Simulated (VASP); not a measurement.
# LaCu2 (P6/mmm) in VASP: vibrations by perturbation theory with PBEsol

Aim: the vibrations by perturbation theory of LaCu2 with PBEsol.

Everything below comes from runs of VASP 6.6.1. Logs are shortened: lines on timing, memory, paths and dates and some standing lists are left out, and cuts for length are marked.

### 1 The cell of the first run

It takes space group P6/mmm (No. 191, hexagonal). Conventional cell: a = 4.250 Å, b = 4.250 Å, c = 3.809 Å, α = 90.00°, β = 90.00°, γ = 120.00°. Within 4.3 Å of La (site symmetry 6/mmm) lie 12 Cu at 3.11 Å and 8 La at 3.81 to 4.25 Å. Within 3.2 Å of Cu (site symmetry -6m2) lie 3 Cu at 2.45 Å and 6 La at 3.11 Å.

### 2 Vibrations by perturbation theory, PBEsol

Contents of INCAR:

```
PREC = Accurate
ENCUT = 520
EDIFF = 1E-8
ISMEAR = 1
SIGMA = 0.2
LREAL = F
LASPH = T
NELM = 80
ALGO = Normal
ISIF = 2
LWAVE = F
LCHARG = F
GGA = PS
IBRION = 8
NSW = 1
```

Contents of KPOINTS:

```
Automatic mesh
0
Gamma
  10 10 10
```

Contents of POSCAR:

```
LaCu2
1.0
    4.2504503035      0.0000000000      0.0000000000
   -2.1252251517      3.6809979403      0.0000000000
    0.0000000000      0.0000000000      3.8086612310
La Cu
1 2
Direct
    0.0000000000      0.0000000000      0.0000000000
    0.3333333333      0.6666666667      0.5000000000
    0.6666666667      0.3333333333      0.5000000000
```

Potentials or basis: VASP PAW PBE potentials, release 64 (La, Cu).

On the command line:

```bash
$ cat potpaw_PBE.64/La/POTCAR potpaw_PBE.64/Cu/POTCAR > POTCAR
$ mpirun -np 1 vasp_std > vasp.out
```

OUTCAR:

```text
PREC = Accurate
   ENCUT = 520
   EDIFF = 1E-8
   ISMEAR = 1
   LREAL = F
   LASPH = T
   NELM = 80
   ISIF = 2
   GGA = PS
   IBRION = 8
   NSW = 1

 ion  position               nearest neighbor table
   1  0.000  0.000  0.000-   2 3.11   3 3.11   2 3.11   3 3.11   2 3.11   2 3.11   3 3.11   3 3.11
                             3 3.11   3 3.11   2 3.11   2 3.11
   2  0.333  0.667  0.500-   3 2.45   3 2.45   3 2.45   1 3.11   1 3.11   1 3.11   1 3.11   1 3.11
                             1 3.11
   3  0.667  0.333  0.500-   2 2.45   2 2.45   2 2.45   1 3.11   1 3.11   1 3.11   1 3.11   1 3.11
                             1 3.11

  LATTYP: Found a hexagonal cell.
 ALAT       =     4.2504503035
 C/A-ratio  =     0.8960606428

  Lattice vectors:

 A1 = (   4.2504503035,   0.0000000000,   0.0000000000)
 A2 = (  -2.1252251517,   3.6809979403,   0.0000000000)
 A3 = (   0.0000000000,   0.0000000000,   3.8086612310)

Analysis of symmetry for initial positions (statically):
=====================================================================
 Subroutine PRICEL returns:
 Original cell was already a primitive cell.

 Routine SETGRP: Setting up the symmetry group for a
 hexagonal supercell.

 Subroutine GETGRP returns: Found 24 space group operations
 (whereof 24 operations were pure point group operations)
 out of a pool of 24 trial point group operations.

The static configuration has the point symmetry D_6h.

Analysis of symmetry for dynamics (positions and initial velocities):
=====================================================================
 Subroutine PRICEL returns:
 Original cell was already a primitive cell.

 Routine SETGRP: Setting up the symmetry group for a
 hexagonal supercell.

 Subroutine GETGRP returns: Found 24 space group operations
 (whereof 24 operations were pure point group operations)
 out of a pool of 24 trial point group operations.

The dynamic configuration has the point symmetry D_6h.

 Subroutine INISYM returns: Found 24 space group operations
 (whereof 24 operations are pure point group operations),
 and found     1 'primitive' translations

----------------------------------------------------------------------------------------

                                     Primitive cell

  volume of cell :      59.5899

  direct lattice vectors                    reciprocal lattice vectors
     4.250450304  0.000000000  0.000000000     0.235269190  0.135832730  0.000000000
    -2.125225152  3.680997940  0.000000000     0.000000000  0.271665460  0.000000000
     0.000000000  0.000000000  3.808661231     0.000000000  0.000000000  0.262559451

  length of vectors
     4.250450304  4.250450303  3.808661231     0.271665460  0.271665460  0.262559451

  position of ions in fractional coordinates (direct lattice)
     0.000000000  0.000000000  0.000000000
     0.333333333  0.666666667  0.500000000
     0.666666667  0.333333333  0.500000000

  ion indices of the primitive-cell ions
   primitive index   ion index
                 1           1
                 2           2
                 3           3

----------------------------------------------------------------------------------------

 KPOINTS: Automatic mesh

Automatic generation of k-mesh.
 Grid dimensions read from file:
[... 98 lines left out ...]
  energy-cutoff  :      520.00
  volume of cell :       59.59
 maximum number of plane-waves:      1629
 NGX is ok and might be reduce to    32
   NGX = 15   NGY = 15   NGZ = 15

--------------------------------------- Ionic step        1  -------------------------------------------

 number of electron      32.9999974 magnetization

 Free energy of the ion-electron system (eV)
  ---------------------------------------------------
  ext. energy  EPLUGINS =         0.00000000
  ---------------------------------------------------
  free energy    TOTEN  =       -14.47057881 eV

  energy without entropy =      -14.47464736  energy(sigma->0) =      -14.47193499

 E-fermi :   7.8583     XC(G=0): -11.0619

 val. band max:        7.8346202080   @ k =   0.4000   0.0000   0.3000
 cond. band min:       7.8705920407   @ k =   0.3000   0.0000   0.5000
 fundamental gap:      0.0359718327
 Fermi energy:         7.8583063409

 k-point     1 :       0.0000    0.0000    0.0000
  band No.  band energies     occupation
      1     -24.7000      2.00000
      2      -8.2791      2.00000
      3      -8.2791      2.00000
      4      -8.1636      2.00000
      5       1.2607      2.00000
      6       3.7621      2.00000
[... 541 lines left out ...]
     19       9.2918     -0.00000
     20       9.9068     -0.00000

 [... further k-points ...]

------------------------ aborting loop because EDIFF is reached ----------------------------------------

  FORCE on cell =-STRESS in cart. coord.  units (eV):
  Direction    XX          YY          ZZ          XY          YZ          ZX
  --------------------------------------------------------------------------------------
  -------------------------------------------------------------------------------------
  Total        0.1612304      0.1612304     -0.2123378      0.0000000      0.0000000      0.0000000
  in kB        4.3349549      4.3349549     -5.7090651      0.0000000      0.0000000      0.0000000
  external PRESSURE =       0.9869482 kB  Pullay stress =       0.0000000 kB

 VOLUME and BASIS-vectors are now :
 -----------------------------------------------------------------------------
  energy-cutoff  :      520.00
  volume of cell :       59.59
      direct lattice vectors                 reciprocal lattice vectors
     4.250450304  0.000000000  0.000000000     0.235269190  0.135832730  0.000000000
    -2.125225152  3.680997940  0.000000000     0.000000000  0.271665460  0.000000000
     0.000000000  0.000000000  3.808661231     0.000000000  0.000000000  0.262559451

 POSITION                                       TOTAL-FORCE (eV/Angst)
 -----------------------------------------------------------------------------------
      0.00000      0.00000      0.00000        -0.000000     -0.000000      0.000000
     -0.00000      2.45400      1.90433        -0.000000      0.000000      0.000000
      2.12523      1.22700      1.90433         0.000000      0.000000     -0.000000
 -----------------------------------------------------------------------------------
    total drift:                                0.000000      0.000000     -0.000000

  FREE ENERGIE OF THE ION-ELECTRON SYSTEM (eV)
  ---------------------------------------------------
  free  energy   TOTEN  =       -14.4705788061 eV

  energy  without entropy=      -14.4746473638  energy(sigma->0) =      -14.47193499

[... ionic steps 2 to 3 ...]

--------------------------------------- Ionic step        4  -------------------------------------------

------------------------ aborting loop because EDIFF is reached ----------------------------------------
[... 11 lines left out ...]
[... ionic steps 8 to 8 ...]

--------------------------------------- Ionic step        9  -------------------------------------------

 Free energy of the ion-electron system (eV)
  ---------------------------------------------------
  ---------------------------------------------------
  free energy    TOTEN  =        -0.24209244 eV

  energy without entropy =       -0.24209244

------------------------ aborting loop because EDIFF is reached ----------------------------------------

 INTERNAL STRAIN TENSOR  FOR ION    2  DIRECTION 3   (eV/Angst):
 -----------------------------------------------------------------------------
    -0.01356 -0.00000 -0.00000
    -0.00000 -0.01356  0.00000
    -0.00000 -0.00000  0.00589

 INTERNAL STRAIN TENSOR FOR ION    3 for displacements in x,y,z  (eV/Angst):
          X           Y           Z          XY          YZ          ZX
  --------------------------------------------------------------------------------
  x     0.00000    -0.00000    -0.00000     3.55889     0.00000     0.00000
  y     3.55889    -3.55889     0.00000    -0.00000     0.00000     0.00000
  z     0.00000     0.00000     0.00000     0.00000     0.00000     0.00000

 SECOND DERIVATIVES (NOT SYMMETRIZED)
 ------------------------------------
               1X          1Y          1Z          2X          2Y          2Z          3X          3Y          3Z
  1X    -4.034216   -0.000000    0.000000    2.017108    0.000000    0.000000    2.017108    0.000000    0.000000
  1Y    -0.000000   -4.034216    0.000000    0.000000    2.017108    0.000000    0.000000    2.017108    0.000000
  1Z     0.000000   -0.000000   -4.240403   -0.000000    0.000000    2.120202    0.000000    0.000000    2.120202
  2X     1.865094    0.000000    0.000000   -5.489834   -0.000000    0.000000    3.624740    0.000000    0.000000
  2Y     0.000000    1.865094    0.000000   -0.000000   -5.489834    0.000000    0.000000    3.624740    0.000000
  2Z    -0.000000    0.000000    2.070861    0.000000    0.000000   -2.614714    0.000000    0.000000    0.543853
  3X     1.865094    0.000000    0.000000    3.624740    0.000000    0.000000   -5.489834   -0.000000    0.000000
  3Y     0.000000    1.865094    0.000000    0.000000    3.624740    0.000000   -0.000000   -5.489834    0.000000
  3Z    -0.000000    0.000000    2.070861    0.000000    0.000000    0.543853    0.000000    0.000000   -2.614714

 Eigenvectors and eigenvalues of the dynamical matrix
 ----------------------------------------------------

   1 f  =    5.920724 THz    37.201007 2PiTHz  197.494098 cm-1    24.486136 meV
             X         Y         Z           dx          dy          dz
      0.000000  0.000000  0.000000     0.000000   -0.000000   -0.000000
     -0.000000  2.453999  1.904331    -0.658692   -0.257148    0.000000
      2.125225  1.226999  1.904331     0.658692    0.257148    0.000000
[... 43 lines left out ...]
   9 f/i=    0.074004 THz     0.464982 2PiTHz    2.468512 cm-1     0.306056 meV
             X         Y         Z           dx          dy          dz
      0.000000  0.000000  0.000000    -0.661580   -0.254818   -0.000000
     -0.000000  2.453999  1.904331    -0.465363   -0.179242   -0.000000
      2.125225  1.226999  1.904331    -0.465363   -0.179242   -0.000000

--------------------------------------------------------------------------------------------------------

 ELASTIC MODULI CONTR FROM IONIC RELAXATION (kBar)
 Direction    XX          YY          ZZ          XY          YZ          ZX
 --------------------------------------------------------------------------------
 XX         -74.7242     74.7242     -0.0000     -0.0000      0.0000      0.0000
 YY          74.7242    -74.7242      0.0000     -0.0000     -0.0000      0.0000
 ZZ          -0.0000      0.0000     -0.0000      0.0000      0.0000      0.0000
 XY          -0.0000     -0.0000      0.0000    -74.7242      0.0000      0.0000
 YZ           0.0000     -0.0000      0.0000      0.0000     -0.0000      0.0000
 ZX           0.0000      0.0000      0.0000      0.0000      0.0000      0.0000
 --------------------------------------------------------------------------------
```

Run time: 15 min. Hardware: 1 thread of Intel Xeon 6975P-C (Granite Rapids), shared host; peak memory 0.92 GiB.

Results:

```
Highest phonon frequency at Γ : 197 cm⁻¹
```

Phonon frequencies in cm⁻¹ (negative: imaginary):
```csv
q point,frequencies
"(0.000, 0.000, 0.000)",-2 -2 -1 116 126 126 131 197 197
```

Caveat: the PAW data sets were made with another functional, which shifts forces and pressure a little; spin-orbit coupling is left out, which moves the levels of the heavy elements.
